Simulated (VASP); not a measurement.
# Li2V (I4/mmm) in VASP: vibrations by perturbation theory with PBE

Aim: the vibrations by perturbation theory of Li2V with PBE.

Everything below comes from runs of VASP 6.6.1. Logs are shortened: lines on timing, memory, paths and dates and some standing lists are left out, and cuts for length are marked.

## 1. The cell of the first run

Symmetry: I4/mmm, No. 139, tetragonal system. Conventional cell: a = 2.457 Å, b = 2.457 Å, c = 14.825 Å, α = 90.00°, β = 90.00°, γ = 90.00°. V (site symmetry 4/mmm) has 4 V at 2.46 Å and 8 Li at 2.97 Å within 3.2 Å. Li (site symmetry 4mm) has 8 Li at 2.46 to 3.12 Å and 4 V at 2.97 Å within 3.2 Å.

## 2. Vibrations by perturbation theory, PBE

The input, INCAR:

```
PREC = Accurate ; ENCUT = 520
EDIFF = 1E-8 ; ISMEAR = 1
SIGMA = 0.2 ; LREAL = F
LASPH = T ; NELM = 60
ALGO = Normal ; ISIF = 2
LWAVE = F ; LCHARG = F
GGA = PE ; IBRION = 8
NSW = 1
```

The input, KPOINTS:

```
Automatic mesh
0
Gamma
  6 6 6
```

The input, POSCAR:

```
Li2V
1.0
    2.4574330903      0.0000000000      0.0000012234
    0.0000000000      2.4574330903      0.0000012234
    1.2287128548      1.2287128548      7.4125675308
V Li
1 2
Direct
    0.0000000000      0.0000000000      0.0000000000
    0.6626226642      0.6626226642      0.6747546716
    0.3373773358      0.3373773358      0.3252453284
```

Potentials or basis: VASP PAW PBE potentials, release 64 (V_sv, Li_sv).

Started as:

```
$ cat potpaw_PBE.64/V_sv/POTCAR potpaw_PBE.64/Li_sv/POTCAR > POTCAR
$ mpirun -np 1 vasp_std > vasp.out
```

OUTCAR:

```text
PREC = Accurate
   ENCUT = 520
   EDIFF = 1E-8
   ISMEAR = 1
   LREAL = F
   LASPH = T
   NELM = 60
   ISIF = 2
   GGA = PE
   IBRION = 8
   NSW = 1

 ion  position               nearest neighbor table
   1  0.000  0.000  0.000-
   2  0.663  0.663  0.675-
   3  0.337  0.337  0.325-

  LATTYP: Found a body centered tetragonal cell.
 ALAT       =     2.4574330903
 C/A-ratio  =     6.0327716239

  Lattice vectors:

 A1 = (   1.2287202355,  -1.2287128548,  -7.4125663074)
 A2 = (  -1.2287128548,   1.2287202355,  -7.4125663074)
 A3 = (   1.2287128548,   1.2287128548,   7.4125675308)

Analysis of symmetry for initial positions (statically):
=====================================================================
 Subroutine PRICEL returns:
 Original cell was already a primitive cell.

 Routine SETGRP: Setting up the symmetry group for a
 body centered tetragonal supercell.

 Subroutine GETGRP returns: Found 16 space group operations
 (whereof 16 operations were pure point group operations)
 out of a pool of 16 trial point group operations.

The static configuration has the point symmetry D_4h.

Analysis of symmetry for dynamics (positions and initial velocities):
=====================================================================
 Subroutine PRICEL returns:
 Original cell was already a primitive cell.

 Routine SETGRP: Setting up the symmetry group for a
 body centered tetragonal supercell.

 Subroutine GETGRP returns: Found 16 space group operations
 (whereof 16 operations were pure point group operations)
 out of a pool of 16 trial point group operations.

The dynamic configuration has the point symmetry D_4h.

 Subroutine INISYM returns: Found 16 space group operations
 (whereof 16 operations are pure point group operations),
 and found     1 'primitive' translations

----------------------------------------------------------------------------------------

                                     Primitive cell

  volume of cell :      44.7643

  direct lattice vectors                    reciprocal lattice vectors
     2.457433090  0.000000000  0.000001223     0.406928712  0.000000034 -0.067452820
     0.000000000  2.457433090  0.000001223     0.000000034  0.406928712 -0.067452820
     1.228712855  1.228712855  7.412567531    -0.000000067 -0.000000067  0.134906044

  length of vectors
     2.457433090  2.457433090  7.613516136     0.412481345  0.412481345  0.134906044

  position of ions in fractional coordinates (direct lattice)
     0.000000000  0.000000000  0.000000000
     0.662622664  0.662622664  0.674754672
     0.337377336  0.337377336  0.325245328

  ion indices of the primitive-cell ions
   primitive index   ion index
                 1           1
                 2           2
                 3           3

----------------------------------------------------------------------------------------

 KPOINTS: Automatic mesh

Automatic generation of k-mesh.
 Grid dimensions read from file:
 generate k-points for:    6    6    6

 Generating k-lattice:

  Cartesian coordinates                     Fractional coordinates (reciprocal lattice)
     0.067821452  0.000000006 -0.011242137     0.166666667 -0.000000000 -0.000000000
     0.000000006  0.067821452 -0.011242137    -0.000000000  0.166666667 -0.000000000
    -0.000000011 -0.000000011  0.022484341     0.000000000  0.000000000  0.166666667

[... 102 lines left out ...]
  free energy    TOTEN  =       -11.71735849 eV

  energy without entropy =      -11.70574024  energy(sigma->0) =      -11.71348574

 E-fermi :   3.8164     XC(G=0):  -9.3455

 val. band max:        3.8094034177   @ k =  -0.1667   0.1667   0.0000
 cond. band min:       3.8449556454   @ k =  -0.3333   0.3333   0.0000
 fundamental gap:      0.0355522277
 Fermi energy:         3.8164201558

 k-point     1 :       0.0000    0.0000    0.0000
  band No.  band energies     occupation
      1     -60.1219      2.00000
      2     -42.0371      2.00000
      3     -42.0270      2.00000
      4     -33.9450      2.00000
      5     -33.4165      2.00000
      6     -33.4165      2.00000
      7      -1.3362      2.00000
      8       1.0565      2.00000
      9       1.8221      2.00000
     10       2.0118      2.00000
     11       2.9076      2.00000
     12       6.1922     -0.00000
     13       6.1922     -0.00000
[... 354 lines left out ...]
  band No.  band energies     occupation
      1     -59.9703      2.00000
      2     -41.9737      2.00000
      3     -41.9692      2.00000
      4     -34.1257      2.00000
      5     -33.8274      2.00000
      6     -33.5919      2.00000
      7       1.7434      2.00000
      8       2.1855      2.00000
      9       3.4920      2.04409
     10       3.7417      1.58613
     11       4.0703     -0.07034
     12       5.3405     -0.00000
     13       5.9282     -0.00000

 [... further k-points ...]

------------------------ aborting loop because EDIFF is reached ----------------------------------------

  FORCE on cell =-STRESS in cart. coord.  units (eV):
  Direction    XX          YY          ZZ          XY          YZ          ZX
  --------------------------------------------------------------------------------------
  -------------------------------------------------------------------------------------
  Total        0.0545282      0.0545282      0.1367245      0.0000000     -0.0000000     -0.0000000
  in kB        1.9516406      1.9516406      4.8935609      0.0000000     -0.0000015     -0.0000015
  external PRESSURE =       2.9322807 kB  Pullay stress =       0.0000000 kB

 VOLUME and BASIS-vectors are now :
 -----------------------------------------------------------------------------
  energy-cutoff  :      520.00
  volume of cell :       44.76
      direct lattice vectors                 reciprocal lattice vectors
     2.457433090  0.000000000  0.000001223     0.406928712  0.000000034 -0.067452820
     0.000000000  2.457433090  0.000001223     0.000000034  0.406928712 -0.067452820
     1.228712855  1.228712855  7.412567531    -0.000000067 -0.000000067  0.134906044

 POSITION                                       TOTAL-FORCE (eV/Angst)
 -----------------------------------------------------------------------------------
      0.00000      0.00000      0.00000         0.000000      0.000000      0.000000
      2.45743      2.45743      5.00167         0.000000      0.000000     -0.011698
      1.22872      1.22872      2.41090        -0.000000     -0.000000      0.011698
 -----------------------------------------------------------------------------------
    total drift:                                0.000000      0.000000      0.000000

  FREE ENERGIE OF THE ION-ELECTRON SYSTEM (eV)
  ---------------------------------------------------
  free  energy   TOTEN  =       -11.7173584926 eV

  energy  without entropy=      -11.7057402359  energy(sigma->0) =      -11.71348574

[... ionic steps 2 to 3 ...]

--------------------------------------- Ionic step        4  -------------------------------------------

------------------------ aborting loop because EDIFF is reached ----------------------------------------
[... 11 lines left out ...]
[... ionic steps 8 to 8 ...]

--------------------------------------- Ionic step        9  -------------------------------------------

 Free energy of the ion-electron system (eV)
  ---------------------------------------------------
  ---------------------------------------------------
  free energy    TOTEN  =        -0.19788343 eV

  energy without entropy =       -0.19787207

------------------------ aborting loop because EDIFF is reached ----------------------------------------

 INTERNAL STRAIN TENSOR  FOR ION    2  DIRECTION 3   (eV/Angst):
 -----------------------------------------------------------------------------
     1.00178  0.00000 -0.00000
     0.00000  1.00178 -0.00000
    -0.00000 -0.00000  1.70528

 INTERNAL STRAIN TENSOR FOR ION    3 for displacements in x,y,z  (eV/Angst):
          X           Y           Z          XY          YZ          ZX
  --------------------------------------------------------------------------------
  x     0.00000     0.00000    -0.00000     0.00000     0.00000    -1.03100
  y     0.00000     0.00000    -0.00000     0.00000    -1.03789     0.00000
  z    -1.00178    -1.00178    -1.70528     0.00000    -0.00000    -0.00000

 SECOND DERIVATIVES (NOT SYMMETRIZED)
 ------------------------------------
               1X          1Y          1Z          2X          2Y          2Z          3X          3Y          3Z
  1X    -0.830109   -0.000000    0.000001    0.415054    0.000000   -0.000001    0.415054    0.000000   -0.000001
  1Y    -0.000000   -0.830109    0.000001    0.000000    0.415054   -0.000001    0.000000    0.415054   -0.000001
  1Z     0.000001    0.000001   -3.594270   -0.000001   -0.000001    1.797135   -0.000001   -0.000001    1.797135
  2X     0.470071    0.000000   -0.000001   -0.575771   -0.000000    0.000001    0.105699    0.000000   -0.000000
  2Y     0.000000    0.470071   -0.000001   -0.000000   -0.575771    0.000001    0.000000    0.105699   -0.000000
  2Z    -0.000001   -0.000001    1.799969    0.000001    0.000001   -2.563314   -0.000000   -0.000000    0.763345
  3X     0.470071    0.000000   -0.000001    0.105699    0.000000   -0.000000   -0.575771   -0.000000    0.000001
  3Y     0.000000    0.470071   -0.000001    0.000000    0.105699   -0.000000   -0.000000   -0.575771    0.000001
  3Z    -0.000001   -0.000001    1.799969   -0.000000   -0.000000    0.763345    0.000001    0.000001   -2.563314

 Eigenvectors and eigenvalues of the dynamical matrix
 ----------------------------------------------------

   1 f  =   10.769508 THz    67.666814 2PiTHz  359.232117 cm-1    44.539086 meV
             X         Y         Z           dx          dy          dz
      0.000000  0.000000  0.000000     0.000000   -0.000000    0.000000
      2.457431  2.457431  5.001666     0.000000    0.000000   -0.707107
      1.228715  1.228715  2.410904    -0.000000   -0.000000    0.707107
[... 43 lines left out ...]
   9 f/i=    0.111442 THz     0.700208 2PiTHz    3.717289 cm-1     0.460885 meV
             X         Y         Z           dx          dy          dz
      0.000000  0.000000  0.000000    -0.638775   -0.629361   -0.000001
      2.457431  2.457431  5.001666    -0.222923   -0.219638   -0.000000
      1.228715  1.228715  2.410904    -0.222923   -0.219638   -0.000000

--------------------------------------------------------------------------------------------------------

 ELASTIC MODULI CONTR FROM IONIC RELAXATION (kBar)
 Direction    XX          YY          ZZ          XY          YZ          ZX
 --------------------------------------------------------------------------------
 XX         -21.5945    -21.5945    -36.7593     -0.0000      0.0000      0.0001
 YY         -21.5945    -21.5945    -36.7593     -0.0000      0.0001      0.0000
 ZZ         -36.7593    -36.7593    -62.5735      0.0000     -0.0001     -0.0001
 XY          -0.0000     -0.0000      0.0000     -0.0000      0.0001      0.0001
 YZ           0.0000      0.0001     -0.0001      0.0001   -113.1518      0.0000
 ZX           0.0001      0.0000     -0.0001      0.0001      0.0000   -111.6558
 --------------------------------------------------------------------------------
```

Wall time 2.5 min (1 thread of AMD EPYC 9R45 (Zen 5), shared host); peak memory 0.22 GiB.

What came out:

- Highest phonon frequency at Γ: 359 cm⁻¹

Phonon frequencies in cm⁻¹ (negative: imaginary):
```
              q point                      frequencies
(0.000, 0.000, 0.000)  -4 -4 0 151 151 163 163 298 359
```

Caveat: the k points lie up to 0.43 Å⁻¹ apart; the cutoff is under 1.25 times the usual one of these potentials, so pressure, stress and relaxed cells hold a basis-set (Pulay) error.
